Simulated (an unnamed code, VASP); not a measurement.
**MoSeS in VASP and in the unnamed code**

Contents of INCAR:

```
PREC = Accurate
ENCUT = 520
EDIFF = 1E-7
ISMEAR = 0
SIGMA = 0.04
LREAL = F
LASPH = T
NELM = 100
ALGO = Fast
ISIF = 2
LWAVE = F
LCHARG = F
LDIPOL = T
IDIPOL = 3
DIPOL = 0.5 0.5 0.618
GGA = PS
IVDW = 12
NBANDS = 20
```

Contents of KPOINTS:

```
Automatic mesh
0
Gamma
  12 12 1
```

The input POSCAR:

```
MoSeS
1.0
    3.1756095911      0.0000000000      0.0000000000
   -1.5878047956      2.7501585784      0.0000000000
    0.0000000000      0.0000000000     24.5400000000
S Mo Se
1 1 1
Direct
    0.0000000000      0.0000000000      0.5530631225
    0.3333333333      0.6666666667      0.6151782950
    0.0000000000      0.0000000000      0.6846364258
```

Input for the unnamed code:

```yaml
crystal:
  lattice:
    - [3.1756095911, 0.0, 0.0]
    - [-1.5878047956, 2.7501585784, 0.0]
    - [0.0, 0.0, 24.54]
  atoms:
    - { symbol: S, position: [0.0, 0.0, 0.5530631225] }
    - { symbol: Mo, position: [0.3333333333, 0.6666666667, 0.615178295] }
    - { symbol: Se, position: [0.0, 0.0, 0.6846364258] }
basis:
  ecutwfc: 420
kpoints:
  mp_grid: { grid: [12, 12, 1] }
hamiltonian:
  xc: pbesol
  dispersion: d3bj
scf:
  occupations: { method: gaussian, width: 0.04 }
  n_extra_bands: 7
  max_iter: 160
output:
  forces: true
  eigenvalues: true
  write_density: true
  write_potential: true
  elf: true
  volumetric_format: npy
efield:
  axis: 3
  dipole_correction: true
```

Alike in both runs: task single point; functional PBEsol; dispersion D3(BJ); k mesh 12 × 12 × 1; occupations gaussian, width 0.04 eV; no spin polarisation.

|  | VASP | unnamed code |
| --- | --- | --- |
| version | VASP 6.6.1 | unnamed code |
| potentials or method | VASP PAW PBE potentials, release 64 (S, Mo_sv, Se) | scalar-relativistic, plane waves, PAW |
| plane-wave cutoff (eV) | 520 | 420 |
| valence electrons in the cell | 26 | 36 |

```tsv
	VASP	unnamed code	unnamed code less VASP
gap on the k mesh at the Fermi level (eV)	1.73	1.73	-0.003
least direct gap on the mesh (eV)	1.80	1.79	-0.003
rms of the force components (eV/Å)	0.050	0.054	+0.0038
```

Atom by atom the forces differ by 0.022 eV/Å (rms over components). The two sets of potentials don't hold the same shells in valence. The unnamed code warned: «xc_potential_rough_in_thin_density».

Caveats: the PAW data sets were made with another functional, which shifts forces and pressure a little (VASP). A hybrid or GW would open this gap; PBEsol tends to underestimate it.

How long it took:

|  | VASP | unnamed code |
| --- | --- | --- |
| wall time | not given | 3.5 s |
| run on | 1 core | 2 threads |
| processor | Intel Xeon Platinum 8488C (Sapphire Rapids) | AMD EPYC 9R45 (Zen 5) |
| launch command | `mpirun -np 1 vasp_std > vasp.out` | `dft run input.yaml --threads 2 --pin off --max-ram 5120MiB --backend cpu --events-out ev --progress --plain --runs-dir out` |

Each run was timed once on a shared host, so it is rough. A time includes anything else that the run computed. The unnamed code was a development build. These times show the scale of the cost.
